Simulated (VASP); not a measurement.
Calculation: B3LYP hybrid, VASP's PBE PAW potentials (set 64) (plane waves; VASP 6.6.1).

VASP input:

### INCAR
```
LREAL=F
LHFCALC=T
AGGAX=0.72
AGGAC=0.81
LASPH=T   # aspherical one-centre terms
LWAVE=F
ALDAC=0.19
LCHARG=F
SYSTEM=SrF2
LMAXMIX=4   # l cut-off of mixed one-centre charges
ALGO=Normal   # blocked Davidson
ENCUT=400   # plane-wave cut-off (eV)
GGA=B3
ISMEAR=0   # Gaussian
NELM=100   # most electronic steps
PRECFOCK=Fast
PREC=Accurate
ISIF=2
HFRCUT=-1
EDIFF=1E-6   # SCF stop (eV)
AEXX=0.2
SIGMA=0.05   # width (eV)
ISYM=3
```

File POSCAR:
```
SrF2
4.0788870
  0.0000000000   0.7071068652   0.7071068652
  0.7071068652   0.0000000000   0.7071068652
  0.7071068652   0.7071068652   0.0000000000
Sr F
1 2
Cart
  0.0000000000   0.0000000000   0.0000000000
  1.0606602978   1.0606602978   1.0606602978
  0.3535534326   0.3535534326   0.3535534326
```

File KPOINTS:
```
Automatic mesh
0
gamma
 3 3 3
```

POTCAR, in this order: Sr_sv F (PBE.64 set). Program: vasp_std.

Task: What will the output report for the number of irreducible k-points (NKPTS), largest plane-wave count, number of space-group operations, FFT grid (NGX, NGY, NGZ)?

Result: 
```yaml
number of irreducible k-points (NKPTS): 4
largest_plane_wave_count: 893
number_of_space_group_operations: 48
FFT grid (NGX, NGY, NGZ): 28 × 28 × 28
```

The structure comes from a computed database's SrF2 entry; how it stands against other phases isn't given here. The cell was not relaxed at this level. The k-mesh is coarse (spacing up to 0.63 per Å, 2π included), so energies from this run may not be converged in it; the set-up counts above are exact for these inputs. The run is one of a series of settings (AEXX = 0.2, AGGAC = 0.81, AGGAX = 0.72, ALDAC = 0.19, GGA = B3, HFRCUT = -1, ISYM = 3, LHFCALC = .TRUE., PRECFOCK = Fast, KPOINTS 3×3×3 Γ-centred mesh against the base run), some of them coarse on purpose.
